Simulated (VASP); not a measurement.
# KTlSe2 (I4_1/amd) in VASP: single point with PBEsol

Aim: the single point of KTlSe2 with PBEsol.

Program: VASP 6.6.1. These are calculated values, not measurements. Logs are shortened: lines on timing, memory, paths and dates and some standing lists are left out, and cuts for length are marked.

## Step 1: The cell of the first run

It takes space group I4_1/amd (No. 141, tetragonal). Conventional cell: a = 6.356 Å, b = 6.356 Å, c = 11.628 Å, α = 90.00°, β = 90.00°, γ = 90.00°. K (site symmetry -4m2) has 6 Se at 3.20 to 3.25 Å and 4 K at 4.31 Å and 8 Tl at 4.31 to 4.49 Å within 4.5 Å. Tl (site symmetry -4m2) has 6 Se at 2.56 to 3.20 Å within 3.4 Å. Se (site symmetry 2mm) has 3 Tl at 2.56 to 3.20 Å and 3 K at 3.20 to 3.25 Å within 3.4 Å.

## Step 2: Single point, PBEsol

Contents of INCAR:

```
PREC = Accurate ; ENCUT = 500
EDIFF = 1E-6 ; ISMEAR = -1
SIGMA = 0.03 ; LREAL = False
LASPH = True ; NELM = 120
ALGO = Normal ; ISIF = 2
LWAVE = False ; LCHARG = False
GGA = PS ; NBANDS = 44
GGA_COMPAT = False
```

Contents of KPOINTS:

```
regular mesh
0
Gamma
  6 6 6
```

Contents of POSCAR:

```
KTlSe2
1.0
   -3.1779162052      3.1779162052      5.8141091809
    3.1779162052     -3.1779162052      5.8141091809
    3.1779162052      3.1779162052     -5.8141091809
K Tl Se
2 2 4
Direct
    0.5000000000      0.5000000000      0.0000000000
    0.2500000000      0.7500000000      0.5000000000
    0.7500000000      0.2500000000      0.5000000000
    0.0000000000      0.0000000000      0.0000000000
    0.5297260549      0.0297260549      0.5000000000
    0.2202739451      0.2202739451      0.0000000000
    0.9702739451      0.4702739451      0.5000000000
    0.7797260549      0.7797260549      0.0000000000
```

Potentials or basis: VASP PAW PBE potentials, release 64 (K_sv, Tl_d, Se).

The run is started by

```bash
cat potpaw_PBE.64/K_sv/POTCAR potpaw_PBE.64/Tl_d/POTCAR potpaw_PBE.64/Se/POTCAR > POTCAR
mpirun -np 1 vasp_std > vasp.out
```

OUTCAR:

```text
PREC = Accurate
   ENCUT = 500
   EDIFF = 1E-6
   ISMEAR = -1
   LREAL = False
   LASPH = True
   NELM = 120
   ISIF = 2
   GGA = PS

 ion  position               nearest neighbor table
   1  0.500  0.500  0.000-   5 3.20   7 3.20   5 3.20   7 3.20   6 3.25   8 3.25
   2  0.250  0.750  0.500-   8 3.20   6 3.20   8 3.20   6 3.20   5 3.25   7 3.25
   3  0.750  0.250  0.500-   5 2.56   7 2.56   6 3.20   8 3.20   8 3.20   6 3.20
   4  0.000  0.000  0.000-   6 2.56   8 2.56   7 3.20   5 3.20   5 3.20   7 3.20
   5  0.530  0.030  0.500-   3 2.56   1 3.20   4 3.20   1 3.20   4 3.20   2 3.25
   6  0.220  0.220  0.000-   4 2.56   2 3.20   3 3.20   2 3.20   3 3.20   1 3.25
   7  0.970  0.470  0.500-   3 2.56   4 3.20   1 3.20   1 3.20   4 3.20   2 3.25
   8  0.780  0.780  0.000-   4 2.56   3 3.20   2 3.20   3 3.20   2 3.20   1 3.25

  LATTYP: Found a body centered tetragonal cell.
 ALAT       =     6.3558324104
 C/A-ratio  =     1.8295350807

  Lattice vectors:

 A1 = (  -3.1779162052,   3.1779162052,   5.8141091809)
 A2 = (   3.1779162052,  -3.1779162052,   5.8141091809)
 A3 = (   3.1779162052,   3.1779162052,  -5.8141091809)

Analysis of symmetry for initial positions (statically):
=====================================================================
 Subroutine PRICEL returns:
 Original cell was already a primitive cell.

 Routine SETGRP: Setting up the symmetry group for a
 body centered tetragonal supercell.

 Subroutine GETGRP returns: Found 16 space group operations
 (whereof  8 operations were pure point group operations)
 out of a pool of 16 trial point group operations.

The static configuration has the point symmetry D_2d.
 The point group associated with its full space group is D_4h.

Analysis of symmetry for dynamics (positions and initial velocities):
=====================================================================
 Subroutine PRICEL returns:
 Original cell was already a primitive cell.

 Routine SETGRP: Setting up the symmetry group for a
 body centered tetragonal supercell.

 Subroutine GETGRP returns: Found 16 space group operations
 (whereof  8 operations were pure point group operations)
 out of a pool of 16 trial point group operations.

The dynamic configuration has the point symmetry D_2d.
 The point group associated with its full space group is D_4h.

 Subroutine INISYM returns: Found 16 space group operations
 (whereof  8 operations are pure point group operations),
 and found     1 'primitive' translations

----------------------------------------------------------------------------------------

                                     Primitive cell

  volume of cell :     234.8703

  direct lattice vectors                    reciprocal lattice vectors
    -3.177916205  3.177916205  5.814109181     0.000000000  0.157335804  0.085997697
     3.177916205 -3.177916205  5.814109181     0.157335804  0.000000000  0.085997697
     3.177916205  3.177916205 -5.814109181     0.157335804  0.157335804  0.000000000

  length of vectors
     7.348616767  7.348616767  7.348616767     0.179304654  0.179304654  0.222506427

  position of ions in fractional coordinates (direct lattice)
     0.500000000  0.500000000  0.000000000
     0.250000000  0.750000000  0.500000000
     0.750000000  0.250000000  0.500000000
     0.000000000  0.000000000  0.000000000
     0.529726055  0.029726055  0.500000000
     0.220273945  0.220273945  0.000000000
     0.970273945  0.470273945  0.500000000
     0.779726055  0.779726055  0.000000000

  ion indices of the primitive-cell ions
   primitive index   ion index
                 1           1
                 2           2
                 3           3
                 4           4
                 5           5
                 6           6
                 7           7
                 8           8

----------------------------------------------------------------------------------------

 KPOINTS: regular mesh

Automatic generation of k-mesh.
 Grid dimensions read from file:
 generate k-points for:    6    6    6

 Generating k-lattice:

  Cartesian coordinates                     Fractional coordinates (reciprocal lattice)
     0.000000000  0.026222634  0.014332950     0.166666667  0.000000000 -0.000000000
     0.026222634  0.000000000  0.014332950     0.000000000  0.166666667 -0.000000000
     0.026222634  0.026222634  0.000000000     0.000000000  0.000000000  0.166666667

  Length of vectors
     0.029884109  0.029884109  0.037084405

  Shift w.r.t. Gamma in fractional coordinates (k-lattice)
     0.000000000  0.000000000  0.000000000

 Subroutine IBZKPT returns following result:
 ===========================================

 Found     30 irreducible k-points:

 Following reciprocal coordinates:
            Coordinates               Weight
  0.000000  0.000000  0.000000      1.000000
  0.166667  0.000000 -0.000000      8.000000
  0.333333 -0.000000  0.000000      8.000000
  0.500000 -0.000000  0.000000      4.000000
  0.166667  0.166667 -0.000000      8.000000
  0.333333  0.166667  0.000000     16.000000
[... 16 lines left out ...]
 -0.333333 -0.333333  0.166667      8.000000
 -0.166667 -0.333333  0.166667      8.000000
 [... further k-points ...]
   k-points           NKPTS =     30   k-points in BZ     NKDIM =     30   number of bands    NBANDS=     44
   number of dos      NEDOS =    301   number of ions     NIONS =      8
   total plane-waves  NPLWV = 157464
   dimension x,y,z NGX =    54 NGY =   54 NGZ =   54
   dimension x,y,z NGXF=   108 NGYF=  108 NGZF=  108
   ions per type =               2   2   4
   NGX,Y,Z   is equivalent  to a cutoff of  12.22, 12.22, 12.22 a.u.
   NGXF,Y,Z  is equivalent  to a cutoff of  24.43, 24.43, 24.43 a.u.
 SYSTEM =  unknown system
   PREC   = accura    normal or accurate (medium, high low for compatibility)
   ISTART =      0    job   : 0-new  1-cont  2-samecut
   ICHARG =      2    charge: 1-file 2-atom 10-const
   ISPIN  =      1    spin polarized calculation?
   LNONCOLLINEAR =      F non collinear calculations
   LSORBIT =      F    spin-orbit coupling
   LASPH  =      T    aspherical Exc in radial PAW
   ENCUT  =  500.0 eV  36.75 Ry    6.06 a.u.  13.40 13.40 13.40*2*pi/ulx,y,z
   NELM   =    120;   NELMIN=  2; NELMDL= -5     # of ELM steps
   EDIFF  = 0.1E-05   stopping-criterion for ELM
   LREAL  =      F    real-space projection
   EDIFFG = 0.1E-04   stopping-criterion for IOM
   NSW    =      0    number of steps for IOM
   IBRION =     -1    ionic relax: 0-MD 1-quasi-New 2-CG
   NFREE  =      0    steps in history (QN), initial steepest desc. (CG)
   ISIF   =      2    stress and relaxation
   ISYM   =      2    0-nonsym 1-usesym 2-fastsym
   POTIM  = 0.5000    time-step for ionic-motion
   TEBEG  =    0.0;   TEEND  =   0.0 temperature during run
   PSTRESS=    0.0 pullay stress
   NELECT =      68.0000    total number of electrons
   NUPDOWN=      -1.0000    fix difference up-down
   EMIN   =  10.00;   EMAX   =-10.00  energy-range for DOS
   EFERMI =   0.00;   METHOD = LEGACY
   ISMEAR =    -1;   SIGMA  =   0.03  broadening in eV -4-tet -1-fermi 0-gaus
   EFERMI_NEDOS =   21; number of points for ismear=-14 and -15
   IALGO  =     38    algorithm
   IMIX   =      4    mixing-type and parameters
     AMIX     =   0.40;   BMIX     =  1.00
     AMIX_MAG =   1.60;   BMIX_MAG =  1.00
  volume/ion in A,a.u.               =      29.36       198.12
  Fermi-wavevector in a.u.,A,eV,Ry     =   1.083017  2.046605 15.958613  1.172925
  Thomas-Fermi vector in A             =   2.219072
   LORBIT       =      0    0 simple, 1 ext, 2 COOP (PROOUT), +10 PAW based schemes
   GGA     = PS    functional components
   LHFCALC =     F    Hartree Fock is set to
   AEXX    =    0.0000 exact exchange contribution
   IVDW    =     0    specifies the selected vdW correction
   LEPSILON=     F    determine dielectric tensor
   LRPA    =     F    only Hartree local field effects (RPA)
 non-spin polarized calculation
  energy-cutoff  :      500.00
  volume of cell :      234.87
 maximum number of plane-waves:      5989
 NGX is ok and might be reduce to    54
   NGX = 27   NGY = 27   NGZ = 27

 number of electron      68.0000009 magnetization

 Free energy of the ion-electron system (eV)
  ---------------------------------------------------
  ext. energy  EPLUGINS =         0.00000000
  ---------------------------------------------------
  free energy    TOTEN  =       -27.21432128 eV

  energy without entropy =      -27.21432123  energy(sigma->0) =      -27.21432126

 E-fermi :   2.2410     XC(G=0):  -8.9306

 val. band max:        1.8064235633   @ k =   0.0000   0.0000   0.0000
 cond. band min:       2.6015425946   @ k =   0.0000   0.0000   0.0000
 fundamental gap:      0.7951190313
 Fermi energy:         2.2410188849

 k-point     1 :       0.0000    0.0000    0.0000
  band No.  band energies     occupation
      1     -26.9977      2.00000
      2     -26.9869      2.00000
      3     -10.8523      2.00000
      4     -10.7689      2.00000
      5     -10.7549      2.00000
      6     -10.6229      2.00000
[... 36 lines left out ...]
     43       8.6929      0.00000
     44       8.8554      0.00000

 k-point     2 :       0.1667    0.0000   -0.0000
  band No.  band energies     occupation
      1     -26.9971      2.00000
      2     -26.9874      2.00000
      3     -10.9422      2.00000
      4     -10.8191      2.00000
      5     -10.7138      2.00000
      6     -10.6766      2.00000
[... 36 lines left out ...]
     43       8.6551      0.00000
     44       8.7576      0.00000

 k-point     3 :       0.3333   -0.0000    0.0000
  band No.  band energies     occupation
      1     -26.9958      2.00000
      2     -26.9886      2.00000
      3     -11.0413      2.00000
      4     -10.9124      2.00000
      5     -10.6762      2.00000
      6     -10.6661      2.00000
[... 976 lines left out ...]
     43       8.0652      0.00000
     44       8.1795      0.00000

 k-point    24 :      -0.1667   -0.3333    0.1667
  band No.  band energies     occupation
      1     -26.9958      2.00000
      2     -26.9887      2.00000
      3     -11.0087      2.00000
      4     -10.8571      2.00000
      5     -10.6346      2.00000
      6     -10.6300      2.00000
[... 36 lines left out ...]
     43       8.1625      0.00000
     44       8.5292      0.00000

 [... further k-points ...]
[... 5 lines left out ...]
  --------------------------------------------------------------------------------------
  -------------------------------------------------------------------------------------
  Total        0.0586102      0.0586102      0.0600294     -0.0000000     -0.0000000      0.0000000
  in kB        0.3998118      0.3998118      0.4094932     -0.0000000     -0.0000000      0.0000000
  external PRESSURE =       0.4030389 kB  Pullay stress =       0.0000000 kB

 VOLUME and BASIS-vectors are now :
 -----------------------------------------------------------------------------
  energy-cutoff  :      500.00
  volume of cell :      234.87
      direct lattice vectors                 reciprocal lattice vectors
    -3.177916205  3.177916205  5.814109181     0.000000000  0.157335804  0.085997697
     3.177916205 -3.177916205  5.814109181     0.157335804  0.000000000  0.085997697
     3.177916205  3.177916205 -5.814109181     0.157335804  0.157335804  0.000000000

 POSITION                                       TOTAL-FORCE (eV/Angst)
 -----------------------------------------------------------------------------------
      0.00000      0.00000      5.81411         0.000000      0.000000      0.000000
      3.17792     -0.00000      2.90705         0.000000      0.000000      0.000000
     -0.00000      3.17792      2.90705         0.000000      0.000000      0.000000
      0.00000      0.00000      0.00000         0.000000      0.000000      0.000000
      0.00000      3.17792      0.34566        -0.000000     -0.000000      0.001944
      0.00000      0.00000      2.56139         0.000000      0.000000     -0.001944
      0.00000      3.17792      5.46845        -0.000000     -0.000000     -0.001944
      0.00000      0.00000      9.06682         0.000000      0.000000      0.001944
 -----------------------------------------------------------------------------------
    total drift:                               -0.000000      0.000000      0.000000

  FREE ENERGIE OF THE ION-ELECTRON SYSTEM (eV)
  ---------------------------------------------------
  free  energy   TOTEN  =       -27.2143212822 eV

  energy  without entropy=      -27.2143212309  energy(sigma->0) =      -27.21432126
```

It took 6.3 min on 1 thread of Intel Xeon Platinum 8259CL at 2.50GHz (Skylake/Cascade Lake), shared host; peak memory 0.53 GiB.

Results:

| Property | Result |
| --- | --- |
| Free energy | -27.2143 eV |
| Pressure | 0.0 GPa |
| Band gap on the k mesh | 0.80 eV |

Caveat: the PAW data sets were made with another functional, which shifts forces and pressure a little; spin-orbit coupling is left out, which moves the levels of the heavy elements. A k mesh can miss the band edges.
